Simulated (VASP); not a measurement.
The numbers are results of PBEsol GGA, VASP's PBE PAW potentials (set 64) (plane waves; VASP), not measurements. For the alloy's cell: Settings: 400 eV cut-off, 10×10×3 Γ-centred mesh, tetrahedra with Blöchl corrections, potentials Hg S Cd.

| end member | E (eV/atom) | V (Å³/atom) | gap (eV) |
|---|---|---|---|
| CdS (zinc blende) | -3.4060 | 24.72 | 1.01 |
| HgS (zinc blende) | -2.6392 | 25.52 | 0.00 |

An ordered cell with a fraction 0.50 of the second end member relaxes to

Space group R3m, hexagonal axes (No. 160); a = b = 4.142 Å, c = 40.534 Å, α = β = 90.00°, γ = 120.00°

```csv
atom,site,symmetry,x,y,z
Hg,3a,3m,0.0000,0.0000,0.0003
Hg,3a,3m,0.0000,0.0000,0.2498
S,3a,3m,0.0000,0.0000,0.3124
S,3a,3m,0.0000,0.0000,0.5620
S,3a,3m,0.0000,0.0000,0.8126
S,3a,3m,0.0000,0.0000,0.0632
Cd,3a,3m,0.0000,0.0000,0.4996
Cd,3a,3m,0.0000,0.0000,0.7501
```
(The calculation used a cell of 8 atoms; values per cell refer to that cell.)

Unless said otherwise, spin-orbit coupling is left out, though it shifts the bands of the heavy elements here.

Problem. Estimate the mixing energy, the deviation from a linear volume and the gap.

Solution. Its energy is -3.0207 eV/atom, so the mixing energy is 2 meV/atom. The volume of 25.10 Å³/atom lies -0.1 % from the linear mean. The cell is gapped, 0.05 eV.
